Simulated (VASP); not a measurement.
Level of theory: PBE GGA, VASP's PBE PAW potentials (set 64) (plane waves; VASP).

The input files of a VASP run:

File KPOINTS:
```
K-points
0
gamma
  1 3 3
0 0 0
```

INCAR:
```
# general
SYSTEM  = GeSe
PREC    = Accurate
ENCUT   = 300   # plane-wave cut-off (eV)
LREAL   = .FALSE.   # projection in real space or not
LASPH   = .TRUE.

# electronic loop
EDIFF   = 1E-6
NELM    = 100
ALGO    = Normal   # blocked Davidson
LMAXMIX = 4   # l cut-off of mixed one-centre charges

# smearing
ISMEAR  = 0   # Gaussian
SIGMA   = 0.01   # width (eV)

# functional
GGA     = PE

# ions
IBRION  = 2   # conjugate gradients
NSW     = 50   # most ionic steps
ISIF    = 3
EDIFFG  = -0.01

# output
LWAVE   = .FALSE.
LCHARG  = .FALSE.
```

POSCAR:
```
GeSe
1
   11.3685900000     0.0000000000     0.0000000000
    0.0000000000     3.8250620000     0.0000000000
    0.0000000000     0.0000000000     4.7110040000
Ge Se
4 4
Direct
  0.1291000000   0.2500000000   0.1190000000
  0.8709000000   0.7500000000   0.8810000000
  0.3709000000   0.7500000000   0.6190000000
  0.6291000000   0.2500000000   0.3810000000
  0.8492800000   0.2500000000   0.5154700000
  0.1507200000   0.7500000000   0.4845300000
  0.6507200000   0.7500000000   0.0154700000
  0.3492800000   0.2500000000   0.9845300000
```

POTCAR, in this order: Ge_d Se (PBE.64 set). Program: vasp_std.

Output

**OSZICAR**
```
...
DAV:   2    -0.336958561546E+02   -0.15033E-04   -0.57636E-04   488   0.214E-01    0.290E-02
DAV:   3    -0.336958366373E+02    0.19517E-04   -0.36108E-05   528   0.458E-02    0.115E-02
DAV:   4    -0.336958351004E+02    0.15369E-05   -0.18088E-05   464   0.235E-02    0.220E-03
DAV:   5    -0.336958352742E+02   -0.17375E-06   -0.23440E-06   312   0.140E-02
  39 F= -.33695835E+02 E0= -.33695835E+02  d E =-.939838E-04
       N       E                     dE             d eps       ncg     rms          rms(c)
DAV:   1    -0.336960764990E+02   -0.24140E-03   -0.26377E-01   472   0.260E+00    0.142E-01
DAV:   2    -0.336962115177E+02   -0.13502E-03   -0.51691E-03   480   0.624E-01    0.866E-02
DAV:   3    -0.336960390573E+02    0.17246E-03   -0.34943E-04   576   0.140E-01    0.341E-02
DAV:   4    -0.336960254118E+02    0.13646E-04   -0.15166E-04   464   0.702E-02    0.649E-03
DAV:   5    -0.336960271284E+02   -0.17166E-05   -0.20502E-05   424   0.400E-02    0.366E-03
DAV:   6    -0.336960272687E+02   -0.14035E-06   -0.40711E-07   200   0.508E-03
  40 F= -.33696027E+02 E0= -.33696027E+02  d E =-.285978E-03
       N       E                     dE             d eps       ncg     rms          rms(c)
DAV:   1    -0.336961839061E+02   -0.15678E-03   -0.10554E+00   472   0.522E+00    0.284E-01
DAV:   2    -0.336967392297E+02   -0.55532E-03   -0.20847E-02   464   0.121E+00    0.173E-01
DAV:   3    -0.336960511436E+02    0.68809E-03   -0.13741E-03   576   0.275E-01    0.681E-02
DAV:   4    -0.336959927716E+02    0.58372E-04   -0.57256E-04   472   0.145E-01    0.130E-02
DAV:   5    -0.336960008341E+02   -0.80625E-05   -0.90569E-05   424   0.859E-02    0.721E-03
DAV:   6    -0.336960013576E+02   -0.52352E-06   -0.17598E-06   264   0.101E-02
  41 F= -.33696001E+02 E0= -.33696001E+02  d E =-.260067E-03
       N       E                     dE             d eps       ncg     rms          rms(c)
DAV:   1    -0.336961475790E+02   -0.14674E-03   -0.33234E-01   472   0.292E+00    0.160E-01
DAV:   2    -0.336963240541E+02   -0.17648E-03   -0.65872E-03   512   0.690E-01    0.974E-02
DAV:   3    -0.336961010837E+02    0.22297E-03   -0.38621E-04   568   0.155E-01    0.389E-02
DAV:   4    -0.336960806126E+02    0.20471E-04   -0.18112E-04   488   0.796E-02    0.713E-03
DAV:   5    -0.336960833078E+02   -0.26952E-05   -0.30402E-05   432   0.503E-02    0.420E-03
DAV:   6    -0.336960834528E+02   -0.14504E-06   -0.57287E-07   224   0.575E-03
  42 F= -.33696083E+02 E0= -.33696083E+02  d E =-.342163E-03
       N       E                     dE             d eps       ncg     rms          rms(c)
DAV:   1    -0.336960714186E+02    0.11889E-04   -0.65254E-02   472   0.128E+00    0.242E-02
DAV:   2    -0.336961711984E+02   -0.99780E-04   -0.10507E-03   480   0.188E-01    0.121E-02
DAV:   3    -0.336961701928E+02    0.10057E-05   -0.11211E-05   472   0.218E-02    0.858E-03
DAV:   4    -0.336961692125E+02    0.98025E-06   -0.20975E-06   296   0.123E-02
  43 F= -.33696169E+02 E0= -.33696169E+02  d E =-.857597E-04
       N       E                     dE             d eps       ncg     rms          rms(c)
DAV:   1    -0.336954732127E+02    0.69698E-03   -0.58778E-01   472   0.386E+00    0.727E-02
DAV:   2    -0.336963838330E+02   -0.91062E-03   -0.96022E-03   480   0.561E-01    0.359E-02
DAV:   3    -0.336963754272E+02    0.84059E-05   -0.10360E-04   480   0.659E-02    0.255E-02
DAV:   4    -0.336963678195E+02    0.76076E-05   -0.19412E-05   472   0.335E-02    0.736E-03
DAV:   5    -0.336963678779E+02   -0.58342E-07   -0.71728E-06   440   0.174E-02
  44 F= -.33696368E+02 E0= -.33696368E+02  d E =-.284425E-03
       N       E                     dE             d eps       ncg     rms          rms(c)
DAV:   1    -0.336928141560E+02    0.35537E-02   -0.23534E+00   472   0.776E+00    0.147E-01
DAV:   2    -0.336965790307E+02   -0.37649E-02   -0.39697E-02   480   0.113E+00    0.716E-02
DAV:   3    -0.336965500730E+02    0.28958E-04   -0.42615E-04   464   0.134E-01    0.507E-02
DAV:   4    -0.336965217113E+02    0.28362E-04   -0.72221E-05   464   0.603E-02    0.147E-02
DAV:   5    -0.336965227357E+02   -0.10244E-05   -0.29890E-05   440   0.352E-02    0.594E-03
DAV:   6    -0.336965225731E+02    0.16257E-06   -0.20974E-06   280   0.133E-02
  45 F= -.33696523E+02 E0= -.33696523E+02  d E =-.439120E-03
       N       E                     dE             d eps       ncg     rms          rms(c)
DAV:   1    -0.336964584720E+02    0.64264E-04   -0.11330E-01   432   0.170E+00    0.606E-02
DAV:   2    -0.336966600797E+02   -0.20161E-03   -0.23948E-03   472   0.311E-01    0.314E-02
DAV:   3    -0.336966521177E+02    0.79620E-05   -0.49747E-05   528   0.436E-02    0.209E-02
DAV:   4    -0.336966448329E+02    0.72848E-05   -0.96371E-06   400   0.308E-02    0.284E-03
DAV:   5    -0.336966453633E+02   -0.53041E-06   -0.66957E-06   400   0.193E-02
  46 F= -.33696645E+02 E0= -.33696645E+02  d E =-.122790E-03
       N       E                     dE             d eps       ncg     rms          rms(c)
DAV:   1    -0.336952355996E+02    0.14092E-02   -0.10199E+00   432   0.510E+00    0.181E-01
DAV:   2    -0.336970722637E+02   -0.18367E-02   -0.21822E-02   472   0.931E-01    0.935E-02
DAV:   3    -0.336970050576E+02    0.67206E-04   -0.47308E-04   512   0.139E-01    0.623E-02
DAV:   4    -0.336969428783E+02    0.62179E-04   -0.93802E-05   552   0.946E-02    0.837E-03
DAV:   5    -0.336969473492E+02   -0.44709E-05   -0.52332E-05   424   0.539E-02    0.616E-03
DAV:   6    -0.336969471062E+02    0.24302E-06   -0.12261E-06   248   0.108E-02
  47 F= -.33696947E+02 E0= -.33696947E+02  d E =-.424533E-03
       N       E                     dE             d eps       ncg     rms          rms(c)
DAV:   1    -0.336901355065E+02    0.68118E-02   -0.40892E+00   432   0.103E+01    0.363E-01
DAV:   2    -0.336977464186E+02   -0.76109E-02   -0.90085E-02   448   0.187E+00    0.188E-01
DAV:   3    -0.336975116980E+02    0.23472E-03   -0.22159E-03   536   0.303E-01    0.126E-01
DAV:   4    -0.336972607660E+02    0.25093E-03   -0.37930E-04   576   0.196E-01    0.171E-02
DAV:   5    -0.336972781660E+02   -0.17400E-04   -0.20170E-04   424   0.106E-01    0.123E-02
DAV:   6    -0.336972770875E+02    0.10786E-05   -0.62593E-06   448   0.237E-02    0.787E-03
DAV:   7    -0.336972768548E+02    0.23266E-06   -0.18169E-06   272   0.925E-03
  48 F= -.33697277E+02 E0= -.33697277E+02  d E =-.754282E-03
       N       E                     dE             d eps       ncg     rms          rms(c)
DAV:   1    -0.336973460197E+02   -0.68932E-04   -0.37718E-01   416   0.331E+00    0.198E-01
DAV:   2    -0.336976990517E+02   -0.35303E-03   -0.11654E-02   440   0.702E-01    0.971E-02
DAV:   3    -0.336975293821E+02    0.16967E-03   -0.48838E-04   560   0.143E-01    0.495E-02
DAV:   4    -0.336974701762E+02    0.59206E-04   -0.81410E-05   432   0.659E-02    0.124E-02
DAV:   5    -0.336974666315E+02    0.35447E-05   -0.13912E-05   472   0.322E-02    0.481E-03
DAV:   6    -0.336974659917E+02    0.63973E-06   -0.67401E-07   208   0.433E-03
  49 F= -.33697466E+02 E0= -.33697466E+02  d E =-.189137E-03
       N       E                     dE             d eps       ncg     rms          rms(c)
DAV:   1    -0.336973813542E+02    0.85277E-04   -0.43141E-01   416   0.355E+00    0.212E-01
DAV:   2    -0.336977877077E+02   -0.40635E-03   -0.13364E-02   440   0.753E-01    0.103E-01
DAV:   3    -0.336975950335E+02    0.19267E-03   -0.56096E-04   560   0.154E-01    0.527E-02
DAV:   4    -0.336975279122E+02    0.67121E-04   -0.92858E-05   424   0.705E-02    0.133E-02
DAV:   5    -0.336975239585E+02    0.39536E-05   -0.15825E-05   464   0.344E-02    0.518E-03
DAV:   6    -0.336975232543E+02    0.70423E-06   -0.81686E-07   240   0.466E-03
  50 F= -.33697523E+02 E0= -.33697523E+02  d E =-.246400E-03
```

File OUTCAR:
```
------------------------ aborting loop because EDIFF is reached ----------------------------------------
  FORCE on cell =-STRESS in cart. coord.  units (eV):
  Direction    XX          YY          ZZ          XY          YZ          ZX
  --------------------------------------------------------------------------------------
  Total       -0.0529328     -0.0976111     -0.2084742      0.0000000     -0.0000000      0.0000000
  in kB       -0.4318786     -0.7964081     -1.7009398      0.0000000     -0.0000000      0.0000000
  external PRESSURE =      -0.9764088 kB  Pullay stress =       0.0000000 kB
  volume of cell :      196.37
      direct lattice vectors                 reciprocal lattice vectors
    11.905516569  0.000000000  0.000000000     0.083994675  0.000000000  0.000000000
     0.000000000  3.980248081  0.000000000     0.000000000  0.251240621  0.000000000
     0.000000000 -0.000000000  4.143960703     0.000000000 -0.000000000  0.241315030
  FREE ENERGIE OF THE ION-ELECTRON SYSTEM (eV)
  ---------------------------------------------------
  free  energy   TOTEN  =       -33.6975232543 eV

  energy  without entropy=      -33.6975232543  energy(sigma->0) =      -33.69752325
```
(Selected blocks of OUTCAR.)

CONTCAR:
```
GeSe
   1.00000000000000
    11.9055165689877924    0.0000000000000000    0.0000000000000000
     0.0000000000000000    3.9802480805497553    0.0000000000000008
     0.0000000000000000   -0.0000000000000003    4.1439607033383243
  Ge              Se
     4     4
Direct
     0.1469688670218092    0.2500000000000000    0.1032601626281966
     0.8530311329781908    0.7500000000000000    0.8967398373718035
     0.3530311329781909    0.7500000000000000    0.6032601626281965
     0.6469688670218092    0.2500000000000000    0.3967398373718034
     0.8637249701580524    0.2500000000000000    0.4806088783071760
     0.1362750298419476    0.7500000000000000    0.5193911216928242
     0.6362750298419476    0.7500000000000000    0.9806088783071758
     0.3637249701580526    0.2500000000000000    0.0193911216928238
```

File stdout:
```
...
 bond charge predicted
       N       E                     dE             d eps       ncg     rms          rms(c)
DAV:   1    -0.336952355996E+02    0.14092E-02   -0.10199E+00   432   0.510E+00    0.181E-01
DAV:   2    -0.336970722637E+02   -0.18367E-02   -0.21822E-02   472   0.931E-01    0.935E-02
DAV:   3    -0.336970050576E+02    0.67206E-04   -0.47308E-04   512   0.139E-01    0.623E-02
DAV:   4    -0.336969428783E+02    0.62179E-04   -0.93802E-05   552   0.946E-02    0.837E-03
DAV:   5    -0.336969473492E+02   -0.44709E-05   -0.52332E-05   424   0.539E-02    0.616E-03
DAV:   6    -0.336969471062E+02    0.24302E-06   -0.12261E-06   248   0.108E-02
  47 F= -.33696947E+02 E0= -.33696947E+02  d E =-.424533E-03
 ZBRENT: increasing intervall
 bond charge predicted
       N       E                     dE             d eps       ncg     rms          rms(c)
DAV:   1    -0.336901355065E+02    0.68118E-02   -0.40892E+00   432   0.103E+01    0.363E-01
DAV:   2    -0.336977464186E+02   -0.76109E-02   -0.90085E-02   448   0.187E+00    0.188E-01
DAV:   3    -0.336975116980E+02    0.23472E-03   -0.22159E-03   536   0.303E-01    0.126E-01
DAV:   4    -0.336972607660E+02    0.25093E-03   -0.37930E-04   576   0.196E-01    0.171E-02
DAV:   5    -0.336972781660E+02   -0.17400E-04   -0.20170E-04   424   0.106E-01    0.123E-02
DAV:   6    -0.336972770875E+02    0.10786E-05   -0.62593E-06   448   0.237E-02    0.787E-03
DAV:   7    -0.336972768548E+02    0.23266E-06   -0.18169E-06   272   0.925E-03
  48 F= -.33697277E+02 E0= -.33697277E+02  d E =-.754282E-03
 bond charge predicted
       N       E                     dE             d eps       ncg     rms          rms(c)
DAV:   1    -0.336973460197E+02   -0.68932E-04   -0.37718E-01   416   0.331E+00    0.198E-01
DAV:   2    -0.336976990517E+02   -0.35303E-03   -0.11654E-02   440   0.702E-01    0.971E-02
DAV:   3    -0.336975293821E+02    0.16967E-03   -0.48838E-04   560   0.143E-01    0.495E-02
DAV:   4    -0.336974701762E+02    0.59206E-04   -0.81410E-05   432   0.659E-02    0.124E-02
DAV:   5    -0.336974666315E+02    0.35447E-05   -0.13912E-05   472   0.322E-02    0.481E-03
DAV:   6    -0.336974659917E+02    0.63973E-06   -0.67401E-07   208   0.433E-03
  49 F= -.33697466E+02 E0= -.33697466E+02  d E =-.189137E-03
 trial-energy change:   -0.000189  1 .order   -0.000193   -0.000274   -0.000113
 bond charge predicted
       N       E                     dE             d eps       ncg     rms          rms(c)
DAV:   1    -0.336973813542E+02    0.85277E-04   -0.43141E-01   416   0.355E+00    0.212E-01
DAV:   2    -0.336977877077E+02   -0.40635E-03   -0.13364E-02   440   0.753E-01    0.103E-01
DAV:   3    -0.336975950335E+02    0.19267E-03   -0.56096E-04   560   0.154E-01    0.527E-02
DAV:   4    -0.336975279122E+02    0.67121E-04   -0.92858E-05   424   0.705E-02    0.133E-02
DAV:   5    -0.336975239585E+02    0.39536E-05   -0.15825E-05   464   0.344E-02    0.518E-03
DAV:   6    -0.336975232543E+02    0.70423E-06   -0.81686E-07   240   0.466E-03
  50 F= -.33697523E+02 E0= -.33697523E+02  d E =-.246400E-03
 ZBRENT: interpolating
```

The run did not converge; its last values are not results.

The run did not end as a converged relaxation. At this cut-off the stress carries a Pulay error, which pulls relaxed volumes low. Energy and stress use the plane-wave basis of the starting cell.

The structure comes from a computed database's GeSe entry; how it stands against other phases isn't given here. This run relaxes it. Symmetry was kept, so distortions that lower it aren't found. The k-mesh is coarse (spacing up to 0.53 per Å, 2π included), so the numbers may not be converged in it. The run is one of a series of settings (EDIFFG = -0.01, IBRION = 2, ISIF = 3, NSW = 50 against the base run), some of them coarse on purpose.
